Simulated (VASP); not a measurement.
Given:

```
RuSi
1.0
    4.70032     0.00000     0.00000
    0.00000     4.70032     0.00000
    0.00000     0.00000     4.70032
Si Ru
4 4
Direct
  0.16142   0.33858   0.66142
  0.66142   0.16142   0.33858
  0.83858   0.83858   0.83858
  0.33858   0.66142   0.16142
  0.86868   0.63132   0.36868
  0.36868   0.86868   0.63132
  0.13132   0.13132   0.13132
  0.63132   0.36868   0.86868
```

All values below come from PBE GGA, VASP's PBE PAW potentials (set 64) (plane waves; VASP). Settings: 500 eV cut-off, 5×5×5 Γ-centred mesh, Gaussian smearing of 0.050 eV, potentials Si Ru_pv.

Energy and stress use the plane-wave basis of the starting cell. That cell is already compressed, at a pressure of 4.9 GPa.

Question: The ions, cell shape and volume at an external pressure of 10.0 GPa are relaxed. Predict the relaxed structure.

Answer: 
```
RuSi
1.0
    4.66781     0.00000     0.00000
    0.00000     4.66781     0.00000
    0.00000     0.00000     4.66781
Si Ru
4 4
Direct
  0.16073   0.33927   0.66073
  0.66073   0.16073   0.33927
  0.83927   0.83927   0.83927
  0.33927   0.66073   0.16073
  0.86698   0.63302   0.36698
  0.36698   0.86698   0.63302
  0.13302   0.13302   0.13302
  0.63302   0.36698   0.86698
```
Space group P2_13 (198), at a tolerance of 0.03 Å.

Question: How do energy and volume change from the first to the last step?

Answer: The energy (σ→0) changes by +12.4 meV/atom and the volume by -2.1 %, in 6 ionic steps.

The compound is RuSi in the B20 structure. This run relaxes it under an external pressure of 10 GPa. Symmetry was kept, so distortions that lower it aren't found.
